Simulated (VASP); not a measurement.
All values below come from exact exchange on PBE orbitals, VASP's PBE PAW potentials (set 64) (plane waves; VASP 6.6.1).

A VASP calculation is set up with these files.

### POSCAR
```
SiC
1
    0.0000000000     2.2086880000     2.2086880000
    2.2086880000     0.0000000000     2.2086880000
    2.2086880000     2.2086880000     0.0000000000
Si C
1 1
Direct
  0.0000000000   0.0000000000   0.0000000000
  0.2500000000   0.2500000000   0.2500000000
```

File KPOINTS:
```
Automatic mesh
0
Gamma
4 4 4
0 0 0
```

INCAR:
```
SYSTEM = SiC
PREC = Normal
ENCUT = 500
EDIFF = 1E-8
NELM = 1
ALGO = Eigenval
LREAL = .FALSE.
LASPH = .TRUE.
ISMEAR = 0
SIGMA = 0.01
GGA = PE
LWAVE = .FALSE.
LCHARG = .FALSE.
AEXX = 1.0
ALDAC = 0.0
AGGAC = 0.0
LHFCALC = .TRUE.
PRECFOCK = Normal
ISYM = 3
```

POTCAR, in this order: Si_GW C_GW_new (PBE.64 set). Program: vasp_std. Read from the step before: WAVECAR.

What VASP printed:

**OSZICAR**
```
       N       E                     dE             d eps       ncg     rms          rms(c)
EIG:   1    -0.251341314856E+02   -0.25134E+02    0.00000E+00     0   0.000E+00
   1 F= -.25134131E+02 E0= -.25134131E+02  d E =-.138175E-26
```

**OUTCAR**
```
------------------------ aborting loop because EDIFF is reached ----------------------------------------
  volume of cell :       21.55
      direct lattice vectors                 reciprocal lattice vectors
     0.000000000  2.208688000  2.208688000    -0.226378737  0.226378737  0.226378737
     2.208688000  0.000000000  2.208688000     0.226378737 -0.226378737  0.226378737
     2.208688000  2.208688000  0.000000000     0.226378737  0.226378737 -0.226378737
  FREE ENERGIE OF THE ION-ELECTRON SYSTEM (eV)
  ---------------------------------------------------
  free  energy   TOTEN  =       -25.1341314856 eV

  energy  without entropy=      -25.1341314856  energy(sigma->0) =      -25.13413149

  exchange ACFDT corr.  =         0.00000000  see jH, gK, PRB 81, 115126
```
(Selected blocks of OUTCAR.)

**OUTCAR**
```
 val. band max:        5.4092760389   @ k =   0.0000   0.0000   0.0000

 cond. band min:      13.8855301864   @ k =   0.5000   0.5000   0.0000


 Fermi energy:         8.2351339623

 k-point     1 :       0.0000    0.0000    0.0000
  band No.  band energies     occupation
      1     -15.7931      2.00000
      2       5.4092      2.00000
      3       5.4093      2.00000
      4       5.4093      2.00000
      5      19.7486      0.00000
      6      20.9389      0.00000
      7      20.9389      0.00000
      8      20.9389      0.00000

 k-point     2 :       0.2500    0.0000    0.0000
  band No.  band energies     occupation
      1     -14.2465      2.00000
      2      -0.2866      2.00000
      3       4.6182      2.00000
      4       4.6182      2.00000
      5      19.3391      0.00000
      6      21.7694      0.00000
      7      21.7695      0.00000
      8      23.8281      0.00000

 k-point     3 :       0.5000    0.0000    0.0000
  band No.  band energies     occupation
      1     -11.3396      2.00000
      2      -5.9324      2.00000
      3       3.9757      2.00000
      4       3.9757      2.00000
      5      18.6269      0.00000
      6      20.9244      0.00000
      7      20.9244      0.00000
      8      24.8202      0.00000

 k-point     4 :       0.2500    0.2500    0.0000
  band No.  band energies     occupation
      1     -13.7205      2.00000
      2       0.8533      2.00000
      3       2.8855      2.00000
      4       2.8855      2.00000
      5      17.0742      0.00000
      6      19.8038      0.00000
      7      25.2026      0.00000
      8      25.2026      0.00000

 k-point     5 :       0.5000    0.2500    0.0000
  band No.  band energies     occupation
      1     -10.7753      2.00000
      2      -4.0823      2.00000
      3       0.3571      2.00000
      4       2.3591      2.00000
      5      16.7157      0.00000
      6      21.7951      0.00000
      7      25.0004      0.00000
...
```

The energy is the Hartree–Fock energy of fixed PBE orbitals and holds no correlation energy.

The compound is SiC in the zinc blende structure. This cell is one point of a volume scan, at 1.04 of the reference volume. The k-mesh is coarse (spacing up to 0.62 per Å, 2π included), so the numbers may not be converged in it.
